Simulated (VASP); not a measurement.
```yaml
crystal:
  lattice:
    - [0.00000, 1.95094, 1.96956]
    - [1.96171, 0.00000, 1.96956]
    - [1.96171, 1.95094, 0.00000]
  atoms:
    - { symbol: Pd, position: [0.00000, 0.00000, 0.00000] }
```

The base run (VASP): PBE GGA, plane waves, VASP's PBE PAW potentials (set 64). Run with 400 eV cut-off, 14×14×14 Γ-centred mesh, first-order Methfessel-Paxton smearing of 0.10 eV, potentials Pd.

One setting is varied; ΔE counts from the base run. The base run took about 20 core-seconds. Times come from single runs on busy shared machines, so they are rough: good to a factor of about 2.

Pressures at a finite cut-off, here 400 eV, hold a Pulay part, which wasn't tested here.

```tsv
setting	cost over the base run	electronic steps	ΔE (meV/atom)	pressure (GPa)
SYMPREC = 1E-3	within a factor of 2	11	0.0	2.29
base run	reference	11	0.0	2.29
ISYM = 1	within a factor of 2	11	0.0	2.29
ISYM = 0	about 2 times	11	0.0	2.29
ISYM = -1	about 4 times	11	0.0	2.29
```

Left out are runs that failed, have no time on record or changed the cell.

The compound is Pd in the fcc structure. The cell was not relaxed at this level, it is distorted from the ideal structure.
